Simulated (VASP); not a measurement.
# HgPt (F-43m) in VASP: a series of runs, part 2 of 2

VASP 6.6.1. Earlier steps stand in the parts before.

## (3) Relaxation of cell and atoms, PBEsol

This run uses another cell than the first one, of 20.57 Å³/atom.

Contents of INCAR:

```
PREC     = Accurate       # precision mode
ENCUT    = 500            # plane-wave cutoff, eV
EDIFF    = 1E-7           # SCF threshold, eV
ISMEAR   = 0              # smearing method
SIGMA    = 0.05           # smearing width, eV
LREAL    = F              # projectors in reciprocal space
LASPH    = T              # aspherical terms in the spheres
NELM     = 120            # most SCF steps
ALGO     = Normal         # electronic algorithm
ISIF     = 3              # what is computed and relaxed
LWAVE    = F              # write WAVECAR
LCHARG   = F              # write CHGCAR
GGA      = PS             # functional
IBRION   = 2              # ionic algorithm
NSW      = 80             # ionic steps
EDIFFG   = -0.01          # ionic threshold
GGA_COMPAT= F            
NELMIN   = 4
```

Contents of KPOINTS:

```
Automatic mesh
0
Gamma
  8 8 8
```

Contents of POSCAR:

```
HgPt
1.0
    0.0000000000      2.7400000000      2.7400000000
    2.7400000000      0.0000000000      2.7400000000
    2.7400000000      2.7400000000      0.0000000000
Hg Pt
1 1
Direct
    0.0000000000      0.0000000000      0.0000000000
    0.2500000000      0.2500000000      0.2500000000
```

Potentials or basis: VASP PAW PBE potentials, release 64 (Hg, Pt).

The run is started by

```
$ cat potpaw_PBE.64/Hg/POTCAR potpaw_PBE.64/Pt/POTCAR > POTCAR
$ mpirun -np 1 vasp_std > vasp.out
```

OUTCAR:

```text
PREC = Accurate
   ENCUT = 500
   EDIFF = 1E-7
   ISMEAR = 0
   LREAL = F
   LASPH = T
   NELM = 120
   ISIF = 3
   GGA = PS
   IBRION = 2
   NSW = 80
   EDIFFG = -0.01
   NELMIN = 4

 ion  position               nearest neighbor table
   1  0.000  0.000  0.000-   2 2.37   2 2.37   2 2.37   2 2.37
   2  0.250  0.250  0.250-   1 2.37   1 2.37   1 2.37   1 2.37

  LATTYP: Found a face centered cubic cell.
 ALAT       =     5.4800000000

  Lattice vectors:

 A1 = (   0.0000000000,   2.7400000000,   2.7400000000)
 A2 = (   2.7400000000,   0.0000000000,   2.7400000000)
 A3 = (   2.7400000000,   2.7400000000,   0.0000000000)

Analysis of symmetry for initial positions (statically):
=====================================================================
 Subroutine PRICEL returns:
 Original cell was already a primitive cell.

 Routine SETGRP: Setting up the symmetry group for a
 face centered cubic supercell.

 Subroutine GETGRP returns: Found 24 space group operations
 (whereof 24 operations were pure point group operations)
 out of a pool of 48 trial point group operations.

The static configuration has the point symmetry T_d .

Analysis of symmetry for dynamics (positions and initial velocities):
=====================================================================
 Subroutine PRICEL returns:
 Original cell was already a primitive cell.

 Routine SETGRP: Setting up the symmetry group for a
 face centered cubic supercell.

 Subroutine GETGRP returns: Found 24 space group operations
 (whereof 24 operations were pure point group operations)
 out of a pool of 48 trial point group operations.

The dynamic configuration has the point symmetry T_d .

 Subroutine INISYM returns: Found 24 space group operations
 (whereof 24 operations are pure point group operations),
 and found     1 'primitive' translations

----------------------------------------------------------------------------------------

                                     Primitive cell

  volume of cell :      41.1416

  direct lattice vectors                    reciprocal lattice vectors
     0.000000000  2.740000000  2.740000000    -0.182481752  0.182481752  0.182481752
     2.740000000  0.000000000  2.740000000     0.182481752 -0.182481752  0.182481752
     2.740000000  2.740000000  0.000000000     0.182481752  0.182481752 -0.182481752

  length of vectors
     3.874945161  3.874945161  3.874945161     0.316067666  0.316067666  0.316067666

  position of ions in fractional coordinates (direct lattice)
     0.000000000  0.000000000  0.000000000
     0.250000000  0.250000000  0.250000000

  ion indices of the primitive-cell ions
   primitive index   ion index
                 1           1
                 2           2

----------------------------------------------------------------------------------------

 KPOINTS: Automatic mesh

Automatic generation of k-mesh.
 Grid dimensions read from file:
 generate k-points for:    8    8    8

 Generating k-lattice:

  Cartesian coordinates                     Fractional coordinates (reciprocal lattice)
    -0.022810219  0.022810219  0.022810219     0.125000000  0.000000000  0.000000000
     0.022810219 -0.022810219  0.022810219     0.000000000  0.125000000  0.000000000
     0.022810219  0.022810219 -0.022810219     0.000000000  0.000000000  0.125000000

  Length of vectors
     0.039508458  0.039508458  0.039508458

  Shift w.r.t. Gamma in fractional coordinates (k-lattice)
     0.000000000  0.000000000  0.000000000

 Subroutine IBZKPT returns following result:
 ===========================================

 Found     29 irreducible k-points:

 Following reciprocal coordinates:
            Coordinates               Weight
  0.000000  0.000000  0.000000      1.000000
  0.125000  0.000000  0.000000      8.000000
  0.250000  0.000000  0.000000      8.000000
  0.375000  0.000000  0.000000      8.000000
  0.500000  0.000000  0.000000      4.000000
  0.125000  0.125000  0.000000      6.000000
[... 16 lines left out ...]
  0.500000  0.250000  0.125000     48.000000
 -0.375000  0.250000  0.125000     24.000000
 [... further k-points ...]
   k-points           NKPTS =     29   k-points in BZ     NKDIM =     29   number of bands    NBANDS=     15
   number of dos      NEDOS =    301   number of ions     NIONS =      2
   total plane-waves  NPLWV =  21952
   dimension x,y,z NGX =    28 NGY =   28 NGZ =   28
   dimension x,y,z NGXF=    56 NGYF=   56 NGZF=   56
   ions per type =               1   1
   NGX,Y,Z   is equivalent  to a cutoff of  12.01, 12.01, 12.01 a.u.
   NGXF,Y,Z  is equivalent  to a cutoff of  24.03, 24.03, 24.03 a.u.
 SYSTEM =  unknown system
   PREC   = accura    normal or accurate (medium, high low for compatibility)
   ISTART =      0    job   : 0-new  1-cont  2-samecut
   ICHARG =      2    charge: 1-file 2-atom 10-const
   ISPIN  =      1    spin polarized calculation?
   LNONCOLLINEAR =      F non collinear calculations
   LSORBIT =      F    spin-orbit coupling
   LASPH  =      T    aspherical Exc in radial PAW
   ENCUT  =  500.0 eV  36.75 Ry    6.06 a.u.   7.06  7.06  7.06*2*pi/ulx,y,z
   NELM   =    120;   NELMIN=  4; NELMDL= -5     # of ELM steps
   EDIFF  = 0.1E-06   stopping-criterion for ELM
   LREAL  =      F    real-space projection
   EDIFFG = -.1E-01   stopping-criterion for IOM
   NSW    =     80    number of steps for IOM
   IBRION =      2    ionic relax: 0-MD 1-quasi-New 2-CG
   NFREE  =      1    steps in history (QN), initial steepest desc. (CG)
   ISIF   =      3    stress and relaxation
   ISYM   =      2    0-nonsym 1-usesym 2-fastsym
   POTIM  = 0.5000    time-step for ionic-motion
   TEBEG  =    0.0;   TEEND  =   0.0 temperature during run
   PSTRESS=    0.0 pullay stress
   NELECT =      22.0000    total number of electrons
   NUPDOWN=      -1.0000    fix difference up-down
   EMIN   =  10.00;   EMAX   =-10.00  energy-range for DOS
   EFERMI =   0.00;   METHOD = LEGACY
   ISMEAR =     0;   SIGMA  =   0.05  broadening in eV -4-tet -1-fermi 0-gaus
   EFERMI_NEDOS =   21; number of points for ismear=-14 and -15
   IALGO  =     38    algorithm
   IMIX   =      4    mixing-type and parameters
     AMIX     =   0.40;   BMIX     =  1.00
     AMIX_MAG =   1.60;   BMIX_MAG =  1.00
  volume/ion in A,a.u.               =      20.57       138.82
  Fermi-wavevector in a.u.,A,eV,Ry     =   1.328786  2.511042 24.023442  1.765673
  Thomas-Fermi vector in A             =   2.457998
   LORBIT       =      0    0 simple, 1 ext, 2 COOP (PROOUT), +10 PAW based schemes
   GGA     = PS    functional components
   LHFCALC =     F    Hartree Fock is set to
   AEXX    =    0.0000 exact exchange contribution
   IVDW    =     0    specifies the selected vdW correction
   LEPSILON=     F    determine dielectric tensor
   LRPA    =     F    only Hartree local field effects (RPA)
 conjugate gradient relaxation of ions
 non-spin polarized calculation
 Gauss-broadening in eV      SIGMA  =   0.05
  energy-cutoff  :      500.00
  volume of cell :       41.14
 maximum number of plane-waves:      1056
   NGX = 15   NGY = 15   NGZ = 15

--------------------------------------- Ionic step        1  -------------------------------------------

 number of electron      22.0000000 magnetization

 Free energy of the ion-electron system (eV)
  ---------------------------------------------------
  ext. energy  EPLUGINS =         0.00000000
  ---------------------------------------------------
  free energy    TOTEN  =        -4.03038977 eV

  energy without entropy =       -4.02926164  energy(sigma->0) =       -4.02982570

 E-fermi :   4.6846     XC(G=0): -11.4337

 val. band max:        4.6519442203   @ k =  -0.3750   0.2500   0.1250
 cond. band min:       4.6996856209   @ k =   0.5000   0.5000   0.0000
 fundamental gap:      0.0477414006
 Fermi energy:         4.6845547352

 k-point     1 :       0.0000    0.0000    0.0000
  band No.  band energies     occupation
      1      -4.2145      2.00000
      2      -2.9667      2.00000
      3      -2.9667      2.00000
      4      -2.9659      2.00000
      5      -2.9659      2.00000
      6      -2.9659      2.00000
      7       1.9532      2.00000
      8       1.9532      2.00000
      9       1.9532      2.00000
     10       3.8218      2.00000
     11       3.8218      2.00000
     12      14.4748      0.00000
[... 999 lines left out ...]
  energy  without entropy=       -5.5914994143  energy(sigma->0) =       -5.59223512

--------------------------------------- Ionic step        5  -------------------------------------------

 number of electron      22.0000004 magnetization

 Free energy of the ion-electron system (eV)
  ---------------------------------------------------
  ext. energy  EPLUGINS =         0.00000000
  ---------------------------------------------------
  free energy    TOTEN  =        -5.59613152 eV

  energy without entropy =       -5.59472555  energy(sigma->0) =       -5.59542853

 E-fermi :   1.7404     XC(G=0):  -9.8489

 val. band max:        1.6434453880   @ k =  -0.2500   0.5000   0.2500
 cond. band min:       1.7451256769   @ k =  -0.3750   0.2500   0.1250
 fundamental gap:      0.1016802890
 Fermi energy:         1.7404485583

 k-point     1 :       0.0000    0.0000    0.0000
  band No.  band energies     occupation
      1      -5.0010      2.00000
      2      -4.5867      2.00000
      3      -4.5867      2.00000
      4      -4.5867      2.00000
      5      -4.4637      2.00000
      6      -4.4637      2.00000
      7      -0.0637      2.00000
      8      -0.0637      2.00000
      9      -0.0637      2.00000
     10       0.9901      2.00000
     11       0.9901      2.00000
     12       9.7956      0.00000
[... 446 lines left out ...]
  FREE ENERGIE OF THE ION-ELECTRON SYSTEM (eV)
  ---------------------------------------------------
  free  energy   TOTEN  =        -5.5961315172 eV

  energy  without entropy=       -5.5947255487  energy(sigma->0) =       -5.59542853

 reached required accuracy - stopping structural energy minimisation
```

Run time: 2.1 min. Hardware: 1 thread of Intel Xeon 8259CL, shared host; peak memory 0.17 GiB.

What came out:

- Free energy: -5.5961 eV
- Relaxed volume: 27.70 Å³/atom
- Relaxed cell: a = 4.279 Å, b = 4.279 Å, c = 4.279 Å, α = 60.00°, β = 60.00°, γ = 60.00°
- Space group after relaxing (to 0.1 Å): F-43m (No. 216)
- Energy gained by relaxing: 782.9 meV/atom
- Ionic steps: 5
- Pressure after relaxing: 0.0 GPa
- Band gap on the k mesh: zero (bands 11 and 12 overlap by 0.33 eV)

Step by step:
```
step  energy change (eV)  largest force (eV/Å)  pressure (GPa)  volume (Å³)
   1              0.0000                0.0000           48.15        41.14
   2              0.1340                0.0000           -8.98        90.02
   3             -1.5495                0.0000           -2.41        57.52
   4             -1.5626                0.0000           -1.11        56.33
   5             -1.5657                0.0000            0.05        55.40
```

Final structure:
```cif
data_structure
_symmetry_space_group_name_H-M 'P 1'
_symmetry_Int_Tables_number 1
_cell_length_a 4.2790
_cell_length_b 4.2790
_cell_length_c 4.2790
_cell_angle_alpha 60.000
_cell_angle_beta 60.000
_cell_angle_gamma 60.000
_cell_volume 55.40
loop_
_atom_site_label
_atom_site_type_symbol
_atom_site_fract_x
_atom_site_fract_y
_atom_site_fract_z
_atom_site_occupancy
Hg1 Hg 0.00000 0.00000 0.00000 1
Pt1 Pt 0.25000 0.25000 0.25000 1
```

Caveat: the volume moved by over 15 % at a fixed basis, so the end points are rough; the PAW data sets were made with another functional, which shifts forces and pressure a little; spin-orbit coupling is left out, which moves the levels of the heavy elements.

The gap in the log of VASP goes by the Fermi energy; the results here count the filled bands.